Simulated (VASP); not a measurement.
Level of theory: r2SCAN meta-GGA, VASP's PBE PAW potentials (set 64) (plane waves; VASP).

A VASP calculation is set up with these files.

**INCAR**
```
NSW  =  60   ! most ionic steps
EDIFF  =  1E-6
ISMEAR  =  0
EDIFFG  =  -0.02
NELM  =  100   ! most electronic steps
IBRION  =  2   ! conjugate gradients
ISIF  =  3   ! ions, shape and volume
LMIXTAU  =  .TRUE.
METAGGA  =  R2SCAN
LCHARG  =  .FALSE.
ALGO  =  Normal
LWAVE  =  .FALSE.
SYSTEM  =  WS2
LMAXMIX  =  6   ! l cut-off of mixed one-centre charges
SIGMA  =  0.05   ! width (eV)
ENCUT  =  400   ! plane-wave cut-off (eV)
LASPH  =  .TRUE.
LREAL  =  .FALSE.
PREC  =  Accurate
```

File POSCAR:
```
WS2
1
    3.1466776899    -0.0000000000     0.0000000000
   -1.5733388450     2.7251026302    -0.0000000000
    0.0000000000     0.0000000000    17.0024455922
W S
1 2
Direct
  0.0000000000   0.0000000000   0.0000000000
  0.3333330000   0.6666670000   0.9078014694
  0.3333330000   0.6666670000   0.0921985306
```

File KPOINTS:
```
Automatic mesh
0
Gamma
7 7 2
0 0 0
```

POTCAR, in this order: W_sv S (PBE.64 set). Program: vasp_std.

The resulting files:

### OUTCAR
```
 ion  position               nearest neighbor table
   1  0.000  0.000  0.000-   2 2.40   3 2.40   2 2.40   3 2.40   2 2.40   3 2.40
   2  0.333  0.667  0.908-   1 2.40   1 2.40   1 2.40
   3  0.333  0.667  0.092-   1 2.40   1 2.40   1 2.40
  LATTYP: Found a hexagonal cell.
 ALAT       =     3.1466776899
 C/A-ratio  =     5.4033006452
 Subroutine PRICEL returns:
 Original cell was already a primitive cell.
 Subroutine GETGRP returns: Found 12 space group operations
The static configuration has the point symmetry D_3h.
The dynamic configuration has the point symmetry D_3h.
 Subroutine INISYM returns: Found 12 space group operations
 Subroutine IBZKPT returns following result:
 Found     16 irreducible k-points:

 Following reciprocal coordinates:
            Coordinates               Weight
  0.000000  0.000000  0.000000      1.000000
  0.142857 -0.000000  0.000000      6.000000
  0.285714 -0.000000  0.000000      6.000000
  0.428571 -0.000000  0.000000      6.000000
  0.142857  0.142857  0.000000      6.000000
  0.285714  0.142857  0.000000     12.000000
  0.428571  0.142857  0.000000      6.000000
  0.285714  0.285714  0.000000      6.000000
  0.000000  0.000000  0.500000      1.000000
  0.142857 -0.000000  0.500000      6.000000
  0.285714 -0.000000  0.500000      6.000000
  0.428571 -0.000000  0.500000      6.000000
  0.142857  0.142857  0.500000      6.000000
  0.285714  0.142857  0.500000     12.000000
  0.428571  0.142857  0.500000      6.000000
  0.285714  0.285714  0.500000      6.000000
   k-points           NKPTS =     16   k-points in BZ     NKDIM =     16   number of bands    NBANDS=     17
   number of dos      NEDOS =    301   number of ions     NIONS =      3
   total plane-waves  NPLWV =  64512
   dimension x,y,z NGX =    24 NGY =   24 NGZ =  112
   dimension x,y,z NGXF=    48 NGYF=   48 NGZF=  224
   ions per type =               1   2
...
```

### OSZICAR
```
...
DAV:  35    -0.700273734103E+02   -0.22586E-03   -0.42663E-04   544   0.171E-01    0.601E-03
DAV:  36    -0.700273954062E+02   -0.21996E-04   -0.51230E-05   544   0.656E-02    0.639E-03
DAV:  37    -0.700273983392E+02   -0.29330E-05   -0.72714E-06   548   0.262E-02    0.458E-03
DAV:  38    -0.700274068376E+02   -0.84984E-05   -0.88743E-06   544   0.283E-02    0.209E-03
DAV:  39    -0.700274050847E+02    0.17528E-05   -0.71479E-06   544   0.250E-02    0.958E-04
DAV:  40    -0.700274111327E+02   -0.60479E-05   -0.25520E-06   412   0.159E-02    0.712E-04
DAV:  41    -0.700274174946E+02   -0.63620E-05   -0.91242E-07   428   0.996E-03    0.380E-04
DAV:  42    -0.700274183053E+02   -0.81065E-06   -0.42032E-07   408   0.582E-03
   1 F= -.70027418E+02 E0= -.70027418E+02  d E =-.700274E+02
       N       E                     dE             d eps       ncg     rms          rms(c)
DAV:   1    -0.703472511550E+02   -0.31983E+00   -0.10791E+01   562   0.373E+01    0.709E+00
DAV:   2    -0.700452300776E+02    0.30202E+00   -0.11390E+00   562   0.996E+00    0.204E+00
DAV:   3    -0.699785405787E+02    0.66689E-01   -0.23182E-01   564   0.302E+00    0.768E-01
DAV:   4    -0.699670814347E+02    0.11459E-01   -0.34057E-02   660   0.146E+00    0.468E-01
DAV:   5    -0.699801432051E+02   -0.13062E-01   -0.52404E-03   700   0.665E-01    0.385E-01
DAV:   6    -0.699964230396E+02   -0.16280E-01   -0.63444E-03   544   0.586E-01    0.887E-02
DAV:   7    -0.700019413203E+02   -0.55183E-02   -0.21757E-03   560   0.452E-01    0.681E-02
DAV:   8    -0.700060800505E+02   -0.41387E-02   -0.40753E-04   676   0.179E-01    0.511E-02
DAV:   9    -0.700102994849E+02   -0.42194E-02   -0.50536E-04   630   0.195E-01    0.110E-02
DAV:  10    -0.700110906452E+02   -0.79116E-03   -0.64117E-05   668   0.787E-02    0.148E-02
DAV:  11    -0.700133185279E+02   -0.22279E-02   -0.45192E-04   560   0.165E-01    0.158E-02
DAV:  12    -0.700141984731E+02   -0.87995E-03   -0.34008E-04   666   0.136E-01    0.936E-03
DAV:  13    -0.700141715532E+02    0.26920E-04   -0.14865E-05   548   0.369E-02    0.697E-03
DAV:  14    -0.700141812773E+02   -0.97241E-05   -0.86966E-06   545   0.265E-02    0.565E-03
DAV:  15    -0.700142771205E+02   -0.95843E-04   -0.40508E-05   581   0.459E-02    0.377E-03
DAV:  16    -0.700142733960E+02    0.37246E-05   -0.16549E-06   419   0.120E-02    0.278E-03
DAV:  17    -0.700142802280E+02   -0.68320E-05   -0.19362E-06   410   0.131E-02    0.584E-04
DAV:  18    -0.700142701935E+02    0.10034E-04   -0.38418E-06   496   0.165E-02    0.618E-04
DAV:  19    -0.700142790960E+02   -0.89025E-05   -0.27497E-06   444   0.132E-02    0.299E-04
DAV:  20    -0.700142825992E+02   -0.35032E-05   -0.11847E-06   512   0.904E-03    0.702E-04
DAV:  21    -0.700142826239E+02   -0.24674E-07   -0.20547E-07   392   0.428E-03
   2 F= -.70014283E+02 E0= -.70014283E+02  d E =0.131357E-01
       N       E                     dE             d eps       ncg     rms          rms(c)
DAV:   1    -0.701554903507E+02   -0.14121E+00   -0.37403E+00   562   0.214E+01    0.452E+00
DAV:   2    -0.700784423632E+02    0.77048E-01   -0.35330E-01   562   0.582E+00    0.119E+00
DAV:   3    -0.700523864070E+02    0.26056E-01   -0.58729E-02   672   0.174E+00    0.430E-01
DAV:   4    -0.700591173268E+02   -0.67309E-02   -0.10746E-02   580   0.937E-01    0.356E-01
DAV:   5    -0.700497837455E+02    0.93336E-02   -0.53275E-03   662   0.741E-01    0.236E-01
DAV:   6    -0.700437181736E+02    0.60656E-02   -0.52387E-03   546   0.680E-01    0.688E-02
DAV:   7    -0.700435829815E+02    0.13519E-03   -0.16169E-03   582   0.448E-01    0.382E-02
DAV:   8    -0.700411663229E+02    0.24167E-02   -0.16474E-03   592   0.409E-01    0.206E-02
DAV:   9    -0.700401372808E+02    0.10290E-02   -0.45297E-04   634   0.212E-01    0.925E-03
DAV:  10    -0.700397095888E+02    0.42769E-03   -0.14465E-04   592   0.126E-01    0.963E-03
DAV:  11    -0.700383612756E+02    0.13483E-02   -0.19504E-03   544   0.404E-01    0.583E-03
DAV:  12    -0.700384016482E+02   -0.40373E-04   -0.65035E-05   732   0.760E-02    0.408E-03
DAV:  13    -0.700384626164E+02   -0.60968E-04   -0.26735E-04   544   0.162E-01    0.256E-03
DAV:  14    -0.700385900887E+02   -0.12747E-03   -0.58773E-05   544   0.679E-02    0.236E-03
DAV:  15    -0.700386269224E+02   -0.36834E-04   -0.74468E-05   544   0.832E-02    0.221E-03
DAV:  16    -0.700385890582E+02    0.37864E-04   -0.64937E-05   544   0.846E-02    0.137E-03
DAV:  17    -0.700386403140E+02   -0.51256E-04   -0.45883E-05   544   0.671E-02    0.617E-04
DAV:  18    -0.700386579111E+02   -0.17597E-04   -0.17338E-05   544   0.375E-02    0.486E-04
DAV:  19    -0.700386744575E+02   -0.16546E-04   -0.42181E-06   598   0.209E-02    0.636E-04
DAV:  20    -0.700386760963E+02   -0.16388E-05   -0.81167E-07   410   0.100E-02    0.356E-04
DAV:  21    -0.700386759403E+02    0.15604E-06   -0.13083E-06   408   0.121E-02
   3 F= -.70038676E+02 E0= -.70038676E+02  d E =-.112576E-01
       N       E                     dE             d eps       ncg     rms          rms(c)
DAV:   1    -0.700614175810E+02   -0.22741E-01   -0.80051E-01   544   0.840E+00    0.790E-01
DAV:   2    -0.700441798615E+02    0.17238E-01   -0.92386E-02   696   0.195E+00    0.531E-01
DAV:   3    -0.700398517818E+02    0.43281E-02   -0.77799E-03   598   0.717E-01    0.257E-01
DAV:   4    -0.700399262842E+02   -0.74502E-04   -0.52471E-03   634   0.568E-01    0.177E-01
DAV:   5    -0.700399429017E+02   -0.16617E-04   -0.65683E-04   672   0.206E-01    0.898E-02
DAV:   6    -0.700402406919E+02   -0.29779E-03   -0.31880E-04   548   0.134E-01    0.146E-02
DAV:   7    -0.700401480391E+02    0.92653E-04   -0.21348E-04   544   0.130E-01    0.168E-02
DAV:   8    -0.700403091085E+02   -0.16107E-03   -0.25214E-04   544   0.119E-01    0.115E-02
DAV:   9    -0.700404187101E+02   -0.10960E-03   -0.21122E-04   544   0.131E-01    0.735E-03
DAV:  10    -0.700404135298E+02    0.51802E-05   -0.16802E-04   544   0.125E-01    0.309E-03
DAV:  11    -0.700404104669E+02    0.30629E-05   -0.18877E-04   544   0.129E-01    0.320E-03
DAV:  12    -0.700405031735E+02   -0.92707E-04   -0.69984E-05   548   0.780E-02    0.253E-03
DAV:  13    -0.700404917021E+02    0.11471E-04   -0.21033E-05   632   0.388E-02    0.134E-03
DAV:  14    -0.700404563669E+02    0.35335E-04   -0.43602E-05   628   0.568E-02    0.108E-03
DAV:  15    -0.700405085133E+02   -0.52146E-04   -0.17806E-05   544   0.418E-02    0.485E-04
DAV:  16    -0.700405126531E+02   -0.41397E-05   -0.22536E-06   412   0.153E-02    0.295E-04
DAV:  17    -0.700405122108E+02    0.44221E-06   -0.59715E-07   408   0.848E-03
   4 F= -.70040512E+02 E0= -.70040512E+02  d E =-.183627E-02
       N       E                     dE             d eps       ncg     rms          rms(c)
DAV:   1    -0.700445325898E+02   -0.40199E-02   -0.11166E-01   544   0.313E+00    0.304E-01
DAV:   2    -0.700419822189E+02    0.25504E-02   -0.13662E-02   680   0.744E-01    0.204E-01
DAV:   3    -0.700408562702E+02    0.11259E-02   -0.18804E-03   562   0.376E-01    0.975E-02
DAV:   4    -0.700413025658E+02   -0.44630E-03   -0.10896E-03   634   0.264E-01    0.695E-02
DAV:   5    -0.700413477979E+02   -0.45232E-04   -0.36589E-04   544   0.182E-01    0.401E-02
DAV:   6    -0.700413888023E+02   -0.41004E-04   -0.12354E-04   562   0.820E-02    0.584E-03
DAV:   7    -0.700413948285E+02   -0.60263E-05   -0.45167E-05   544   0.665E-02    0.658E-03
DAV:   8    -0.700414156981E+02   -0.20870E-04   -0.42568E-05   544   0.624E-02    0.477E-03
DAV:   9    -0.700413530912E+02    0.62607E-04   -0.17234E-04   544   0.123E-01    0.315E-03
DAV:  10    -0.700414517894E+02   -0.98698E-04   -0.14033E-04   544   0.116E-01    0.132E-03
DAV:  11    -0.700414682868E+02   -0.16497E-04   -0.29545E-05   544   0.525E-02    0.159E-03
DAV:  12    -0.700414910413E+02   -0.22755E-04   -0.13096E-05   564   0.374E-02    0.106E-03
DAV:  13    -0.700415024836E+02   -0.11442E-04   -0.46243E-06   504   0.233E-02    0.726E-04
DAV:  14    -0.700415028536E+02   -0.36997E-06   -0.30632E-06   464   0.185E-02
   5 F= -.70041503E+02 E0= -.70041503E+02  d E =-.282691E-02
```

### OUTCAR
```
------------------------ aborting loop because EDIFF is reached ----------------------------------------
  FORCE on cell =-STRESS in cart. coord.  units (eV):
  Direction    XX          YY          ZZ          XY          YZ          ZX
  --------------------------------------------------------------------------------------
  Total       -0.0086638     -0.0086638     -0.0202704      0.0000000      0.0000000      0.0000000
  in kB       -0.0933832     -0.0933832     -0.2184864      0.0000000      0.0000000      0.0000000
  external PRESSURE =      -0.1350843 kB  Pullay stress =       0.0000000 kB
  volume of cell :      148.64
      direct lattice vectors                 reciprocal lattice vectors
     3.182855655 -0.000000000 -0.000000000     0.314183271  0.181393809 -0.000000000
    -1.591427828  2.756433661  0.000000000     0.000000000  0.362787617 -0.000000000
     0.000000000  0.000000000 16.942748425     0.000000000  0.000000000  0.059022301
 POSITION                                       TOTAL-FORCE (eV/Angst)
 -----------------------------------------------------------------------------------
     -0.00000      0.00000      0.00000        -0.000000      0.000000      0.000000
     -0.00000      1.83762     15.38340        -0.000000     -0.000000     -0.004245
     -0.00000      1.83762      1.55935         0.000000      0.000000      0.004245
 -----------------------------------------------------------------------------------
    total drift:                                0.001530     -0.000886      0.000000
  FREE ENERGIE OF THE ION-ELECTRON SYSTEM (eV)
  ---------------------------------------------------
  free  energy   TOTEN  =       -70.0415028536 eV

  energy  without entropy=      -70.0415028536  energy(sigma->0) =      -70.04150285

 reached required accuracy - stopping structural energy minimisation
```
(Selected blocks of OUTCAR.)

CONTCAR:
```
WS2
   1.00000000000000
     3.1828556552438316   -0.0000000000006661   -0.0000000000000000
    -1.5914278276730678    2.7564336607881597    0.0000000000000000
     0.0000000000000000    0.0000000000000000   16.9427484246264974
  W               S
     1     2
Direct
     0.0000000000000000    0.0000000000000000    0.0000000000000000
     0.3333330000000032    0.6666669999999968    0.9079634285214971
     0.3333330000000032    0.6666669999999968    0.0920365714785029
```

### OUTCAR
```
 val. band max:       -1.3828015848   @ k =   0.0000   0.0000   0.5000

 cond. band min:       0.8816667287   @ k =   0.1429   0.1429   0.5000


 Fermi energy:        -1.1131820093

 k-point     1 :       0.0000    0.0000    0.0000
  band No.  band energies     occupation
      1     -77.3601      2.00000
      2     -40.9444      2.00000
      3     -40.7937      2.00000
      4     -40.7937      2.00000
      5     -16.8777      2.00000
      6     -15.1410      2.00000
      7      -8.0251      2.00000
      8      -4.4522      2.00000
      9      -4.4522      2.00000
     10      -3.6083      2.00000
     11      -3.1681      2.00000
     12      -3.1681      2.00000
     13      -1.3828      2.00000
     14       1.6841      0.00000
     15       1.6841      0.00000
     16       1.8413      0.00000
     17       1.8413      0.00000

 k-point     2 :       0.1429   -0.0000    0.0000
  band No.  band energies     occupation
      1     -77.3565      2.00000
      2     -40.9318      2.00000
      3     -40.8621      2.00000
      4     -40.8096      2.00000
      5     -16.5369      2.00000
      6     -15.0204      2.00000
      7      -7.6303      2.00000
      8      -5.2346      2.00000
      9      -4.5347      2.00000
     10      -4.1277      2.00000
     11      -3.6484      2.00000
     12      -2.8708      2.00000
     13      -1.6289      2.00000
     14       1.2782      0.00000
     15       1.5707      0.00000
     16       1.6105      0.00000
     17       2.2577      0.00000

 k-point     3 :       0.2857   -0.0000    0.0000
  band No.  band energies     occupation
      1     -77.3484      2.00000
      2     -41.0129      2.00000
      3     -40.9033      2.00000
      4     -40.8450      2.00000
      5     -15.6764      2.00000
      6     -14.7211      2.00000
      7      -7.1675      2.00000
      8      -6.1986      2.00000
      9      -5.7417      2.00000
     10      -4.4536      2.00000
     11      -3.4015      2.00000
...
```

The cell holds a wide vacuum, so values per volume refer to the whole cell. Unless said otherwise, spin-orbit coupling is left out, though it shifts the bands of the heavy elements here.

The cell is a single 1H layer of WS2 with vacuum. The 7 × 7 in-plane mesh misses the K point, where this monolayer has its direct gap, so the band edges printed are only those of the mesh: the gap between them is too wide and wrongly indirect. ISIF = 3 also relaxes the cell length across the vacuum, which has no physical meaning for a sheet.
